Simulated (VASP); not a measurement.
Computed with LDA (Ceperley-Alder, Perdew-Zunger) with spin-orbit coupling, VASP's LDA PAW potentials (set 64) (plane waves; VASP 6.6.1).

VASP input:

### POSCAR
```
TiS2
1
    1.6560072999    -2.8682891218     0.0000000000
    1.6560072999     2.8682891218     0.0000000000
   -0.0000000000     0.0000000000     5.4317603949
Ti S
1 2
Direct
  0.0000000000   0.0000000000   0.0000000000
  0.3333330000   0.6666670000   0.2620773830
  0.6666670000   0.3333330000   0.7379226170
```

KPOINTS_OPT:
```
k-points along high-symmetry lines
5
Line-mode
Reciprocal
  0.000000   0.000000   0.000000 ! GAMMA
  0.500000  -0.000000   0.000000 ! M

  0.500000  -0.000000   0.000000 ! M
  0.333333   0.333333   0.000000 ! K

  0.333333   0.333333   0.000000 ! K
  0.000000   0.000000   0.000000 ! GAMMA

  0.000000   0.000000   0.000000 ! GAMMA
  0.000000   0.000000   0.500000 ! A

  0.000000   0.000000   0.500000 ! A
  0.500000  -0.000000   0.500000 ! L

  0.500000  -0.000000   0.500000 ! L
  0.333333   0.333333   0.500000 ! H

  0.333333   0.333333   0.500000 ! H
  0.000000   0.000000   0.500000 ! A

  0.500000  -0.000000   0.500000 ! L
  0.500000  -0.000000   0.000000 ! M

  0.333333   0.333333   0.500000 ! H
  0.333333   0.333333   0.000000 ! K
```

**INCAR**
```
# general
SYSTEM    =TiS2
PREC      =Accurate
ENCUT     =400
LREAL     =.FALSE.
LASPH     =.TRUE.

# electronic loop
EDIFF     =1E-6
NELM      =100
ALGO      =Normal
LMAXMIX   =4

# smearing
ISMEAR    =0
SIGMA     =0.05

# functional
GGA_COMPAT=.FALSE.

# spin
MAGMOM    =9*0
LSORBIT   =.TRUE.

# output
LWAVE     =.FALSE.
LCHARG    =.FALSE.
```

KPOINTS:
```
Regular mesh
0
Gamma
  10 10 5
0 0 0
```

POTCAR, in this order: Ti_sv S (LDA.64 set). Program: vasp_ncl.

Output

**OSZICAR**
```
       N       E                     dE             d eps       ncg     rms          rms(c)
DAV:   1     0.233492608720E+03    0.23349E+03   -0.97193E+03  3712   0.130E+03
DAV:   2     0.620849118423E+01   -0.22728E+03   -0.21712E+03  3936   0.398E+02
DAV:   3    -0.234392989641E+02   -0.29648E+02   -0.28215E+02  5960   0.131E+02
DAV:   4    -0.252589010257E+02   -0.18196E+01   -0.18146E+01  5224   0.286E+01
DAV:   5    -0.253519821523E+02   -0.93081E-01   -0.93073E-01  5280   0.543E+00    0.156E+01
DAV:   6    -0.230884651142E+02    0.22635E+01   -0.17807E+01  5000   0.516E+01    0.101E+01
DAV:   7    -0.222958438762E+02    0.79262E+00   -0.82341E+00  4992   0.342E+01    0.607E+00
DAV:   8    -0.220517684725E+02    0.24408E+00   -0.12060E+00  4864   0.134E+01    0.226E+00
DAV:   9    -0.220440603344E+02    0.77081E-02   -0.11487E-01  5312   0.288E+00    0.111E+00
DAV:  10    -0.220369798195E+02    0.70805E-02   -0.52531E-02  4760   0.266E+00    0.479E-01
DAV:  11    -0.220362607838E+02    0.71904E-03   -0.48425E-03  5168   0.853E-01    0.160E-01
DAV:  12    -0.220362490796E+02    0.11704E-04   -0.41695E-04  5120   0.168E-01    0.985E-02
DAV:  13    -0.220361459433E+02    0.10314E-03   -0.19825E-04  5328   0.151E-01    0.454E-02
DAV:  14    -0.220361457721E+02    0.17122E-06   -0.30804E-05  4912   0.450E-02    0.327E-02
DAV:  15    -0.220361459129E+02   -0.14081E-06   -0.12595E-06  3768   0.961E-03
   1 F= -.22036146E+02 E0= -.22035846E+02  d E =-.599460E-03  mag=     0.0000    -0.0000    -0.0000
       N       E                     dE             ncg
```

OUTCAR:
```
------------------------ aborting loop because EDIFF is reached ----------------------------------------
  FORCE on cell =-STRESS in cart. coord.  units (eV):
  Direction    XX          YY          ZZ          XY          YZ          ZX
  --------------------------------------------------------------------------------------
  Total       -0.0379966     -0.0379966     -0.0251487      0.0000000      0.0000000      0.0000000
  in kB       -1.1797758     -1.1797760     -0.7808538      0.0000000      0.0000000      0.0000000
  external PRESSURE =      -1.0468019 kB  Pullay stress =       0.0000000 kB
  volume of cell :       51.60
      direct lattice vectors                 reciprocal lattice vectors
     1.656007300 -2.868289122  0.000000000     0.301931036 -0.174319944  0.000000000
     1.656007300  2.868289122  0.000000000     0.301931036  0.174319944  0.000000000
     0.000000000  0.000000000  5.431760395     0.000000000  0.000000000  0.184102377
  FREE ENERGIE OF THE ION-ELECTRON SYSTEM (eV)
  ---------------------------------------------------
  free  energy   TOTEN  =       -22.0361459129 eV

  energy  without entropy=      -22.0355464532  energy(sigma->0) =      -22.03584618

 Ion:    1  E_soc:     -0.0112239

 Ion:    2  E_soc:     -0.0022894

 Ion:    3  E_soc:     -0.0022894
```
(Selected blocks of OUTCAR.)

The compound is TiS2 in the 1T layered structure. It was relaxed first, which changed the volume by -10 %.
